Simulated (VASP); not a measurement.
A convergence study with VASP on MoS2 (atoms displaced from the space group 194 structure): one setting is varied, all else stays as given below, so the limit is that of these other settings. The cell's lengths are 1 % over those of the tabulated start and one atom is moved, so it is off equilibrium.

```
CELL_PARAMETERS angstrom
      1.59580    -2.76401     0.00000
      1.59580     2.76401     0.00000
      0.00000     0.00000    12.42300
ATOMIC_POSITIONS crystal
  Mo 0.33333 0.66667 0.25000
  Mo 0.66667 0.33333 0.75000
  S  0.33333 0.66667 0.87900
  S  0.66667 0.33333 0.37900
  S  0.66667 0.33333 0.12100
  S  0.35232 0.68565 0.62100
```

Method: PBE GGA, VASP's PBE PAW potentials (set 64) (plane waves; VASP 6.6.1). The tightest run used: 1000 eV cut-off, 9×9×2 Γ-centred mesh, Gaussian smearing of 0.050 eV, potentials Mo_sv S.

Gaps are read on the run's mesh, which can miss a band edge.

Task: The settings run are ENCUT = 150; ENCUT = 200; ENCUT = 250; ENCUT = 300; ENCUT = 350; ENCUT = 400; ENCUT = 450; ENCUT = 500; ENCUT = 550; ENCUT = 600; ENCUT = 650; ENCUT = 700; ENCUT = 750; ENCUT = 800; ENCUT = 850; ENCUT = 1000. From which on does the energy per atom stay within 0.005 eV/atom of the tightest run?

Result: From ENCUT = 300 on: it is off by 0.0032 there and by no more than 0.005 in any finer run, while ENCUT = 250 is off by 0.0143.
```tsv
setting	E (eV/atom)	pressure (GPa)	largest force (eV/Å)	gap on the mesh (eV)	plane waves	difference judged (eV/atom)
ENCUT = 150	-6.2901	-165.50	1.559	1.036	492	0.9665
ENCUT = 200	-7.1357	-30.93	1.013	0.975	724	0.1209
ENCUT = 250	-7.2423	-6.31	0.928	0.961	998	0.0143
ENCUT = 300	-7.2534	-3.73	0.962	0.959	1327	0.0032
ENCUT = 350	-7.2544	-3.83	0.966	0.959	1659	0.0022
ENCUT = 400	-7.2555	-3.66	0.969	0.958	2012	0.0011
ENCUT = 450	-7.2562	-3.45	0.971	0.958	2430	0.0004
ENCUT = 500	-7.2563	-3.40	0.971	0.958	2812	0.0002
ENCUT = 550	-7.2564	-3.40	0.972	0.958	3258	0.0001
ENCUT = 600	-7.2566	-3.40	0.973	0.958	3693	0.0000
ENCUT = 650	-7.2567	-3.38	0.973	0.958	4180	0.0001
ENCUT = 700	-7.2567	-3.36	0.973	0.958	4632	0.0001
ENCUT = 750	-7.2567	-3.36	0.973	0.958	5166	0.0001
ENCUT = 800	-7.2567	-3.36	0.974	0.958	5710	0.0002
ENCUT = 850	-7.2567	-3.36	0.974	0.958	6245	0.0001
ENCUT = 1000	-7.2566	-3.35	0.974	0.958	7912	0.0000
```

Left out are rungs that failed or repeat a setting and relaxations that didn't move; long series are thinned to 24 rows.

The compound is MoS2 in the 2H layered structure. The cell was not relaxed at this level, it is distorted from the ideal structure.
